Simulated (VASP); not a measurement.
Output of a VASP run:

### OSZICAR
```
       N       E                     dE             d eps       ncg     rms          rms(c)
DAV:   1     0.261726553454E+01    0.26173E+01   -0.55184E+03  2672   0.111E+03
DAV:   2    -0.186257215449E+02   -0.21243E+02   -0.20349E+02  4112   0.122E+02
DAV:   3    -0.187645107249E+02   -0.13879E+00   -0.13879E+00  2840   0.130E+01
DAV:   4    -0.187647509091E+02   -0.24018E-03   -0.24018E-03  3744   0.535E-01
DAV:   5    -0.187647510516E+02   -0.14246E-06   -0.14246E-06  2792   0.697E-03    0.534E+00
DAV:   6    -0.183232418411E+02    0.44151E+00   -0.33895E-01  2720   0.463E+00    0.320E+00
DAV:   7    -0.181745683001E+02    0.14867E+00   -0.37664E-01  3128   0.499E+00    0.716E-01
DAV:   8    -0.181757977390E+02   -0.12294E-02   -0.18434E-03  2744   0.502E-01    0.451E-02
DAV:   9    -0.181758174568E+02   -0.19718E-04   -0.12780E-04  3832   0.101E-01    0.268E-02
DAV:  10    -0.181758307932E+02   -0.13336E-04   -0.14436E-05  2648   0.442E-02    0.568E-03
DAV:  11    -0.181758306411E+02    0.15210E-06   -0.42087E-08  3704   0.222E-03    0.138E-03
DAV:  12    -0.181758306307E+02    0.10386E-07   -0.11542E-08  1304   0.135E-03
   1 F= -.18175831E+02 E0= -.18175831E+02  d E =-.181758E+02
```

File OUTCAR:
```
------------------------ aborting loop because EDIFF is reached ----------------------------------------
  FORCE on cell =-STRESS in cart. coord.  units (eV):
  Direction    XX          YY          ZZ          XY          YZ          ZX
  --------------------------------------------------------------------------------------
  Total       -0.2057523     -1.5341953     -0.2057523      0.0000000      0.0000000      0.0000000
  in kB      -28.3305074   -211.2469176    -28.3305074      0.0000000      0.0000000      0.0000000
  external PRESSURE =     -89.3026442 kB  Pullay stress =       0.0000000 kB
  volume of cell :       11.64
      direct lattice vectors                 reciprocal lattice vectors
     0.000000000  1.822456072  1.786721639    -0.279842136  0.274355035  0.279842136
     1.786721639  0.000000000  1.786721639     0.279842136 -0.274355035  0.279842136
     1.786721639  1.822456072  0.000000000     0.279842136  0.274355035 -0.279842136
 POSITION                                       TOTAL-FORCE (eV/Angst)
 -----------------------------------------------------------------------------------
      0.00000      0.00000      0.00000         0.000000      0.000000      0.000000
      0.89336      0.91123      0.89336        -0.000000     -0.000000      0.000000
 -----------------------------------------------------------------------------------
    total drift:                                0.000000      0.000000      0.000000
  FREE ENERGIE OF THE ION-ELECTRON SYSTEM (eV)
  ---------------------------------------------------
  free  energy   TOTEN  =       -18.1758306307 eV

  energy  without entropy=      -18.1758306307  energy(sigma->0) =      -18.17583063

 reached required accuracy - stopping structural energy minimisation
```
(Selected blocks of OUTCAR.)

POSCAR:
```
C
1
    0.0000000000     1.8224560719     1.7867216391
    1.7867216391     0.0000000000     1.7867216391
    1.7867216391     1.8224560719     0.0000000000
C
2
Direct
  0.0000000000   0.0000000000   0.0000000000
  0.2500000000   0.2500000000   0.2500000000
```

Question: Write an INCAR and KPOINTS that could have produced this output.

Answer: Several could match; the one computed here: the input of the run itself, PBE GGA, plane waves, VASP's PBE PAW potentials (set 64).

INCAR:
```
LWAVE = .False.
NSW = 30   # most ionic steps
LASPH = .True.   # aspherical one-centre terms
PREC = Accurate
IBRION = 2   # conjugate gradients
ISIF = 2
EDIFFG = -0.01
NELM = 100
EDIFF = 1E-7   # SCF stop (eV)
ENCUT = 600
SIGMA = 0.05
ISMEAR = 0   # Gaussian
SYSTEM = C
LREAL = .False.
LCHARG = .False.
ALGO = Normal
GGA = PE
```

KPOINTS:
```
Automatic mesh
0
Gamma
12 12 12
0 0 0
```

POTCAR, in this order: C (PBE.64 set). Program: vasp_std.

The compound is C in the diamond structure. This cell was strained or had an atom moved on purpose.
